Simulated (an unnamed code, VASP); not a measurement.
# Cross-check of Zn10In18O37 (partly crystallised 47In2O3-53ZnO (mol %)) between VASP and the unnamed code, part 3 of 3

Wanted: the spread between two codes on one cell, functional and k mesh. Of the first pair: The structure shown is the start of the unnamed-code relaxation below; VASP solves that cell, so the two are compared at the walk's first step.

VASP 6.6.1 and the unnamed code.

So far. Step 3 (VASP: single point, PBE, start cell, pair 1): The run ends at a pressure of 1.98 GPa, with forces up to 0.17 eV/Å. Step 6 (VASP: single point, PBE, relaxed atoms in a fixed cell …): The run ends at a pressure of 1.53 GPa, with forces up to 0.099 eV/Å.

### Step 8. The unnamed code: relaxation, PBE

Level of this step: the unnamed code beside VASP: Kohn-Sham DFT, plane waves, PBE (unnamed code).

This run makes the geometry at which the two programs are then compared. The cell compared in this pair holds 862.99 Å³, against 845.90 Å³ for the pair before.

The structure compared here is the end of the unnamed-code relaxation.

input.yaml reads:

```yaml
crystal:
  lattice:
    - [9.74977, -0.27225, -0.11289]
    - [-0.27497, 9.66546, 0.03359]
    - [-0.11402, 0.03359, 9.16641]
  atoms:
    - { symbol: In, position: [0.92454, 0.77825, 0.95021] }
    - { symbol: In, position: [0.22941, 0.101, 0.93338] }
    - { symbol: In, position: [0.27669, 0.75979, 0.94669] }
    - { symbol: In, position: [0.74819, 0.30005, 0.19289] }
    - { symbol: In, position: [0.94773, 0.39262, 0.48389] }
    - { symbol: In, position: [0.57582, 0.64137, 0.05308] }
    - { symbol: In, position: [0.59401, 0.45659, 0.46001] }
    - { symbol: In, position: [0.87907, 0.14956, 0.92153] }
    - { symbol: In, position: [0.57107, 0.94859, 0.84005] }
    - { symbol: In, position: [0.4367, 0.98833, 0.20014] }
    - { symbol: In, position: [0.19304, 0.42902, 0.89349] }
    - { symbol: In, position: [0.74239, 0.08692, 0.56688] }
    - { symbol: In, position: [0.44329, 0.27751, 0.71687] }
    - { symbol: In, position: [0.92133, 0.77699, 0.44068] }
    - { symbol: In, position: [0.26103, 0.10437, 0.46709] }
    - { symbol: In, position: [0.10551, 0.58791, 0.20747] }
    - { symbol: In, position: [0.41622, 0.35171, 0.14905] }
    - { symbol: In, position: [0.58133, 0.79735, 0.4297] }
    - { symbol: Zn, position: [0.07185, 0.25128, 0.21677] }
    - { symbol: Zn, position: [0.11468, 0.91867, 0.22348] }
    - { symbol: Zn, position: [0.06357, 0.96571, 0.68671] }
    - { symbol: Zn, position: [0.42274, 0.60891, 0.70246] }
    - { symbol: Zn, position: [0.0682, 0.6248, 0.68669] }
    - { symbol: Zn, position: [0.25904, 0.41622, 0.46735] }
    - { symbol: Zn, position: [0.77272, 0.44562, 0.81313] }
    - { symbol: Zn, position: [0.73291, 0.70245, 0.70038] }
    - { symbol: Zn, position: [0.26532, 0.77097, 0.48892] }
    - { symbol: Zn, position: [0.78402, 0.95004, 0.18353] }
    - { symbol: O, position: [0.94802, 0.45618, 0.70092] }
    - { symbol: O, position: [0.36848, 0.54476, 0.01492] }
    - { symbol: O, position: [0.77575, 0.94104, 0.39992] }
    - { symbol: O, position: [0.43159, 0.62949, 0.47945] }
    - { symbol: O, position: [0.09853, 0.91827, 0.91657] }
    - { symbol: O, position: [0.24396, 0.72917, 0.70961] }
    - { symbol: O, position: [0.59005, 0.46344, 0.69572] }
    - { symbol: O, position: [0.49302, 0.73923, 0.86221] }
    - { symbol: O, position: [0.42064, 0.29007, 0.47657] }
    - { symbol: O, position: [0.75516, 0.63364, 0.91229] }
    - { symbol: O, position: [0.111, 0.91586, 0.46495] }
    - { symbol: O, position: [0.74618, 0.28945, 0.44705] }
    - { symbol: O, position: [0.08142, 0.25319, 0.97646] }
    - { symbol: O, position: [0.36528, 0.27895, 0.93391] }
    - { symbol: O, position: [0.54599, 0.18329, 0.19337] }
    - { symbol: O, position: [0.94246, 0.79722, 0.19443] }
    - { symbol: O, position: [0.23046, 0.09169, 0.21142] }
    - { symbol: O, position: [0.9399, 0.42704, 0.25005] }
    - { symbol: O, position: [0.58844, 0.82157, 0.19348] }
    - { symbol: O, position: [0.60145, 0.47532, 0.21749] }
    - { symbol: O, position: [0.60231, 0.13899, 0.72995] }
    - { symbol: O, position: [0.9204, 0.10502, 0.70237] }
    - { symbol: O, position: [0.39414, 0.96663, 0.9748] }
    - { symbol: O, position: [0.23529, 0.4157, 0.24686] }
    - { symbol: O, position: [0.10408, 0.25433, 0.44501] }
    - { symbol: O, position: [0.28283, 0.43984, 0.68683] }
    - { symbol: O, position: [0.88989, 0.13392, 0.16512] }
    - { symbol: O, position: [0.75135, 0.31005, 0.96161] }
    - { symbol: O, position: [0.24453, 0.77226, 0.18307] }
    - { symbol: O, position: [0.7701, 0.94437, 0.95926] }
    - { symbol: O, position: [0.26201, 0.09594, 0.69885] }
    - { symbol: O, position: [0.40586, 0.9374, 0.42376] }
    - { symbol: O, position: [0.08457, 0.60925, 0.96695] }
    - { symbol: O, position: [0.93625, 0.77879, 0.69176] }
    - { symbol: O, position: [0.08074, 0.61721, 0.44628] }
    - { symbol: O, position: [0.73903, 0.64073, 0.48246] }
    - { symbol: O, position: [0.64375, 0.87318, 0.64197] }
kpoints:
  mp_grid: { grid: [2, 2, 2] }
hamiltonian:
  xc: pbe
  pseudopotentials: { kind: paw, paw: { folder: soft_1 } }
scf:
  occupations: { method: gaussian, width: 0.05 }
output:
  forces: true
  eigenvalues: true
  stress: true
relax:
  f_tol: 0.05
  max_steps: 70
```

Started as:

```sh
dft run input.yaml --threads 16 --pin off --max-ram 31232MiB --backend cpu --events-out ev --progress --plain --runs-dir out
```

Numbers of over 12 decimals in the logs are rounded to 6 here.

The log of the run:

```text
[...]
Crystal: 65 atoms, lattice volume = 862.986 Å³
Basis set: ecut = 420 eV, 16885 PW (Γ), exchange–correlation on 144×144×128 points (8 copies of the dense FFT grid, shifted against one another)
Bands: 353, of which v1, the nominal top of the filled ones, is band 288 counted from 1 (287 counted from 0)
Symmetry: 1 space group operations
[...]
k-points: 8
[...]
- { symbol: O, position: [0.369289, 0.544817, 0.014751] }
    - { symbol: O, position: [0.775572, 0.940978, 0.400246] }
    - { symbol: O, position: [0.432399, 0.630508, 0.480247] }
    - { symbol: O, position: [0.098701, 0.918013, 0.915705] }
    - { symbol: O, position: [0.243247, 0.727740, 0.709943] }
    - { symbol: O, position: [0.589310, 0.462804, 0.696196] }
    - { symbol: O, position: [0.492714, 0.739247, 0.861984] }
[...]
- { symbol: O, position: [0.936424, 0.778950, 0.691604] }
    - { symbol: O, position: [0.079819, 0.617564, 0.446247] }
    - { symbol: O, position: [0.738264, 0.641700, 0.482249] }
    - { symbol: O, position: [0.644331, 0.873570, 0.642511] }
```

Run time: 69 s. Hardware: 16 threads of Arm Neoverse V2, shared host; peak memory 9.9 GiB.

### Step 9. VASP: single point, PBE, relaxed atoms in a fixed cell, pair 3

The same cell, functional, mesh and smearing now go to VASP, with its own data sets.

INCAR reads:

```
SYSTEM = Zn10In18O37
PREC = Accurate
ENCUT = 600
EDIFF = 1E-06
NELM = 120
ISMEAR = 0
SIGMA = 0.05
LREAL = Auto
ALGO = Normal
GGA = PE
NBANDS = 336
LORBIT = 11
LWAVE = .FALSE.
LCHARG = .FALSE.
ISIF = 2
LASPH = .TRUE.
GGA_COMPAT = .FALSE.
EFERMI = MIDGAP
KPAR = 8
```

POSCAR reads:

```
Zn10In18O37
1.0
    9.7497700000     -0.2722500000     -0.1128900000
   -0.2749700000      9.6654600000      0.0335900000
   -0.1140200000      0.0335900000      9.1664100000
In Zn O
18 10 37
Direct
    0.9252100000      0.7782200000      0.9499900000
    0.2295600000      0.1002200000      0.9332500000
    0.2766400000      0.7590300000      0.9467400000
    0.7480400000      0.3002200000      0.1926800000
    0.9479100000      0.3915100000      0.4833700000
    0.5755900000      0.6419500000      0.0525400000
    0.5938900000      0.4566100000      0.4605300000
    0.8808600000      0.1498700000      0.9223000000
    0.5716800000      0.9484100000      0.8412000000
    0.4363600000      0.9888800000      0.2001400000
    0.1947400000      0.4286100000      0.8938500000
    0.7420800000      0.0872300000      0.5678500000
    0.4430400000      0.2769300000      0.7170000000
    0.9208800000      0.7772200000      0.4406300000
    0.2605100000      0.1041600000      0.4669600000
    0.1053600000      0.5873000000      0.2077100000
    0.4162300000      0.3522900000      0.1494500000
    0.5811200000      0.7981600000      0.4302400000
    0.0720300000      0.2511100000      0.2164700000
    0.1150800000      0.9183500000      0.2239600000
    0.0626900000      0.9663200000      0.6862300000
    0.4225000000      0.6087300000      0.7025600000
    0.0676600000      0.6249000000      0.6865200000
    0.2592300000      0.4156900000      0.4674600000
    0.7722300000      0.4463800000      0.8125900000
    0.7338900000      0.7031900000      0.6999400000
    0.2649100000      0.7707400000      0.4893200000
    0.7845600000      0.9501500000      0.1836800000
    0.9463700000      0.4572300000      0.6996300000
    0.3692900000      0.5448200000      0.0147500000
    0.7755700000      0.9409800000      0.4002500000
    0.4324000000      0.6305100000      0.4802500000
    0.0987000000      0.9180100000      0.9157000000
    0.2432500000      0.7277400000      0.7099400000
    0.5893100000      0.4628000000      0.6962000000
    0.4927100000      0.7392500000      0.8619800000
    0.4202000000      0.2900900000      0.4769100000
    0.7551900000      0.6348500000      0.9119500000
    0.1109300000      0.9155900000      0.4651700000
    0.7464900000      0.2898500000      0.4467600000
    0.0828500000      0.2526300000      0.9763200000
    0.3647700000      0.2780300000      0.9343600000
    0.5456400000      0.1839900000      0.1927500000
    0.9434000000      0.7980400000      0.1943900000
    0.2306500000      0.0911700000      0.2116600000
    0.9405100000      0.4261500000      0.2498000000
    0.5881400000      0.8224300000      0.1936400000
    0.6008900000      0.4752100000      0.2171100000
    0.6011200000      0.1385700000      0.7299200000
    0.9192300000      0.1047800000      0.7025100000
    0.3937100000      0.9660200000      0.9745300000
    0.2356400000      0.4157000000      0.2467700000
    0.1045100000      0.2544200000      0.4446200000
    0.2838100000      0.4394200000      0.6870000000
    0.8898000000      0.1345300000      0.1653500000
    0.7538100000      0.3103900000      0.9613300000
    0.2430200000      0.7715800000      0.1827300000
    0.7708000000      0.9444000000      0.9593900000
    0.2610200000      0.0964500000      0.6985900000
    0.4047400000      0.9368100000      0.4234600000
    0.0855400000      0.6084800000      0.9667100000
    0.9364200000      0.7789500000      0.6916000000
    0.0798200000      0.6175600000      0.4462500000
    0.7382600000      0.6417000000      0.4822500000
    0.6443300000      0.8735700000      0.6425100000
```

KPOINTS reads:

```
Automatic mesh
0
Gamma
2 2 2
0 0 0
```

Potentials, in the order of the species: In_d, Zn and O (PBE family, release 64).

Started as:

```sh
mpirun -np 8 vasp_std
```

The log of the run:

```text
[... set-up lines as in an earlier step ...]
 entering main loop
       N       E                     dE             d eps       ncg     rms          rms(c)
DAV:   1     0.107753325100E+05    0.10775E+05   -0.25823E+05  5376   0.268E+03
DAV:   2     0.268446538284E+04   -0.80909E+04   -0.78099E+04  5376   0.804E+02
DAV:   3     0.115535515492E+03   -0.25689E+04   -0.24136E+04  5400   0.357E+02
DAV:   4    -0.366070621456E+03   -0.48161E+03   -0.46823E+03  7080   0.149E+02
[...]
DAV:  18    -0.329795701350E+03    0.31597E-05   -0.82347E-05  7624   0.330E-02    0.127E-02
DAV:  19    -0.329795701555E+03   -0.20512E-06   -0.12507E-05  5904   0.186E-02    0.822E-03
DAV:  20    -0.329795701619E+03   -0.63206E-07   -0.33708E-06  3976   0.111E-02
   1 F= -.32979570E+03 E0= -.32979550E+03  d E =-.402952E-03
```

OUTCAR, selected parts (step 9):

```text
  Total       -7.1277127     -1.4626250     -2.5881065     -0.1290484     -0.0389466      0.2986460
  in kB      -13.2329545     -2.7154363     -4.8049489     -0.2395848     -0.0723063      0.5544513
  external PRESSURE =      -6.9177799 kB  Pullay stress =       0.0000000 kB

 POSITION                                       TOTAL-FORCE (eV/Angst)
 -----------------------------------------------------------------------------------
      8.69828      7.30188      8.62969        -0.003971     -0.005251      0.000963
      2.10419      0.93752      8.53200         0.024263     -0.017558      0.000155
      2.38052      7.29286      8.67247         0.009633      0.011150     -0.016864
      7.18870      2.70458      1.69182        -0.018582      0.004359      0.010316
      9.07914      3.54229      4.33691        -0.002606      0.016139      0.039627
      5.42936      6.04980      0.43819         0.030934     -0.007293      0.023405
      5.61223      4.26713      4.16970         0.011921      0.018843     -0.015942
      8.44181      1.23973      8.35977         0.022754     -0.010068     -0.011430
      5.21705      9.03943      7.67810         0.017387      0.005007      0.031878
      3.95968      9.44590      1.81852         0.022173      0.002222     -0.012140
      1.67890      4.11972      8.18581         0.007113      0.015786      0.012367
      7.14638      0.66016      5.12430        -0.024705     -0.012029     -0.012180
      4.16164      2.58012      6.53160        -0.012221     -0.009396      0.020383
      8.71442      7.27628      3.96114        -0.001909     -0.004138     -0.002615
[...]
-----------------------------------------------------------------------------------
    total drift:                                0.076112     -0.037298     -0.018418

  FREE ENERGIE OF THE ION-ELECTRON SYSTEM (eV)
  ---------------------------------------------------
  free  energy   TOTEN  =      -329.7957016187 eV

  energy  without entropy=     -329.7952986671  energy(sigma->0) =     -329.79550014

[... 1 further part left out ...]
```

The run ends at a pressure of -0.69 GPa, with forces up to 0.065 eV/Å.

### Step 10. Differences

Both answers:

```
              quantity  unnamed  VASP  difference
        pressure (GPa)   -1.07  -0.69       -0.37
gap on the k mesh (eV)   0.202  0.183      +0.019
```

The largest component of a force difference here is 57 meV/Å. A gap on the mesh is an upper bound, since the band edges may lie between its points.

### Step 11. Outcome

| Quantity | Value |
| --- | --- |
| r.m.s. force difference (single point, PBE, start cell, pair 1) | 20 meV/Å |
| r.m.s. force difference (single point, PBE, relaxed atoms in a fixed cell, pair 2) | 19 meV/Å |
| r.m.s. force difference (single point, PBE, relaxed atoms in a fixed cell, pair 3) | 18 meV/Å |

The r.m.s. force difference is 20 meV/Å (single point, PBE, start cell, pair 1), beyond the 12 meV/Å picked in this series as the mark of a large difference. What causes the difference of the single point, PBE, start cell, pair 1 pair stays open here. What causes the difference of the single point, PBE, relaxed atoms in a fixed cell, pair 2 pair stays open here. What causes the difference of the single point, PBE, relaxed atoms in a fixed cell, pair 3 pair stays open here. 1 further pair of this series is not shown here. Such differences can come from data sets, numerical settings and the points named under the comparisons, not from the functional's error against experiment.

[Lines on the potential files, build, host, timing and source positions are cut from VASP's logs without a mark.]

[Logs are printed without paths, hosts, clocks, repeated set-up lines and the standing remarks that a program may print on its own settings, such as how far it seeks lower states.]

[Hosts, paths, dates, database ids (printed as entryN), source tags and the programs' standing remarks are cut or masked in the printed files.]

[VASP runs that did not converge can be left out without a line of their own.]
